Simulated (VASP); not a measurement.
Level of theory: PBE GGA, VASP's PBE PAW potentials (set 64) (plane waves; VASP).

Input for VASP

**INCAR**
```
! general
SYSTEM      =  Al35GeN35
PREC        =  Normal
ENCUT       =  400   ! plane-wave cut-off (eV)
LREAL       =  Auto   ! projection in real space or not
LASPH       =  .TRUE.
ISYM        =  0
NELECT      =  285.0

! electronic loop
EDIFF       =  1E-6
NELM        =  100
NELMIN      =  4
ALGO        =  Fast   ! Davidson, then RMM-DIIS
LMAXMIX     =  4

! smearing
ISMEAR      =  0   ! Gaussian
SIGMA       =  0.05   ! width (eV)

! functional
GGA         =  PE

! spin
ISPIN       =  2
MAGMOM      =  71*0.0423
NUPDOWN     =  3

! output
LWAVE       =  .TRUE.
LCHARG      =  .FALSE.
LORBIT      =  11   ! lm-projected

! other
LHYPERFINE  =  .TRUE.
```

**KPOINTS**
```
Automatic mesh
0
Gamma
1 1 1
0 0 0
```

**POSCAR**
```
Al35GeN35
1
    4.6932676572    -8.1289780179     0.0000000000
    4.6932676572     8.1289780179     0.0000000000
    0.0000000000     0.0000000000    10.0192026156
Al N Ge
35 35 1
Direct
  0.2227650311   0.1117738888   0.2500352869
  0.1109930950   0.2220251756   0.9979005435
  0.2224149056   0.1103965686   0.7504999309
  0.1160199151   0.2271905810   0.5029239175
  0.2269329141   0.4465889445   0.2460382663
  0.1109885694   0.5554255481   0.9979437004
  0.2203720068   0.4434372959   0.7482511107
  0.1160482937   0.5552419015   0.5028811215
  0.2227643367   0.7774396934   0.2500281438
  0.1112207611   0.8888121309   0.0005611767
  0.2223922823   0.7784431416   0.7504361706
  0.1102593895   0.8883833495   0.5001309624
  0.5557180102   0.1110853187   0.2516073862
  0.4449714347   0.2219049050   0.9998670143
  0.5554597546   0.1109204224   0.7487722965
  0.4444417759   0.2232374532   0.4988906136
  0.5566077940   0.4448459430   0.2491257440
  0.4459141438   0.5561151340   0.9939425477
  0.5556362137   0.4441276608   0.7486876018
  0.5565268903   0.7781028877   0.2490864750
  0.4449478812   0.8894586908   0.9998667351
  0.5556110447   0.7779638283   0.7487512048
  0.4444576047   0.8876755624   0.4989087395
  0.8910580170   0.1121374572   0.2511767130
  0.7772650712   0.2218426707   0.0010412092
  0.8872604793   0.1095873982   0.7506101795
  0.7799528250   0.2231631316   0.4994755950
  0.8911105474   0.4453414570   0.2511104044
  0.7780001835   0.5552808224   0.0002118965
  0.8872588147   0.4440995659   0.7506249161
  0.7779094145   0.5563282298   0.4998595515
  0.8894233359   0.7779278659   0.2501219100
  0.7779947425   0.8890554147   0.0002634300
  0.8886854109   0.7775885813   0.7500698332
  0.7778356876   0.8879504772   0.4998669694
  0.2210845924   0.1084094769   0.4407597339
  0.1117856557   0.2219659218   0.1887803828
  0.2226808087   0.1104820952   0.9415878951
  0.1084284123   0.2181061165   0.6961048956
  0.1118661965   0.5563026496   0.1888454014
  0.2210713315   0.4437625034   0.9409604126
  0.1084070904   0.5567519568   0.6960345444
  0.2211017349   0.7791043687   0.4407943733
  0.1115236920   0.8889516883   0.1912532405
  0.2226885620   0.7786146574   0.9415271520
  0.1109139713   0.8887145007   0.6916804841
  0.5562514258   0.1113377425   0.4424059342
  0.4445931262   0.2214119912   0.1903101613
  0.5559636697   0.1111641050   0.9405720736
  0.4440588729   0.2215766770   0.6910068542
  0.5626496983   0.4395999146   0.4367327069
  0.4494267182   0.5578988439   0.1839889013
  0.5570082592   0.4430239249   0.9406055984
  0.4448063762   0.5555955234   0.7029403945
  0.5625742880   0.7894024146   0.4366764667
  0.4445722665   0.8896409924   0.1902923327
  0.5570131296   0.7803384825   0.9406758473
  0.4440812499   0.8889467050   0.6910212037
  0.8920750813   0.1116807203   0.4423611590
  0.7784038232   0.2224005596   0.1925487464
  0.8877819122   0.1108012458   0.9418354304
  0.7777794877   0.2220984262   0.6913708669
  0.8920798170   0.4467719353   0.4422943992
  0.7801215794   0.5562873806   0.1905531804
  0.8878149385   0.4433466681   0.9418475970
  0.7778098575   0.5559019590   0.6913991838
  0.8893981357   0.7779031684   0.4413171543
  0.7800728621   0.8901986491   0.1905757185
  0.8891261966   0.7777697173   0.9412662052
  0.7777579541   0.8883456397   0.6914168272
  0.3871276485   0.5267685809   0.4899642437
```

POTCAR, in this order: Al N Ge (PBE.64 set). Program: vasp_gam. Read from the step before: WAVECAR.

The cell is charged, with a uniform compensating background. NUPDOWN holds the cell moment at 3 μB, a high-spin state that need not be the ground state.  The supercell is sampled at Γ alone, which is coarse: total energies, pressure and levels can be off, energies of defects by several tenths of an eV.

Task: Estimate the energy per atom (σ→0).

Result: 
```yaml
energy per atom (σ→0): -7.149 eV/atom
```

### OSZICAR
```
       N       E                     dE             d eps       ncg     rms          rms(c)
DAV:   1    -0.507588163949E+03   -0.50759E+03   -0.92330E-06   736   0.788E-03    0.290E-03
RMM:   2    -0.507588163660E+03    0.28946E-06   -0.16454E-06   458   0.313E-03    0.165E-03
RMM:   3    -0.507588163620E+03    0.40029E-07   -0.94852E-07   542   0.178E-03    0.809E-04
RMM:   4    -0.507588163618E+03    0.20791E-08   -0.14953E-07   347   0.797E-04
   1 F= -.50758816E+03 E0= -.50758816E+03  d E =-.302293E-11  mag=     3.0000
```

The cell is a supercell with a defect, built from AlN (wurtzite): Ge_Al-vac_N, charge -1.
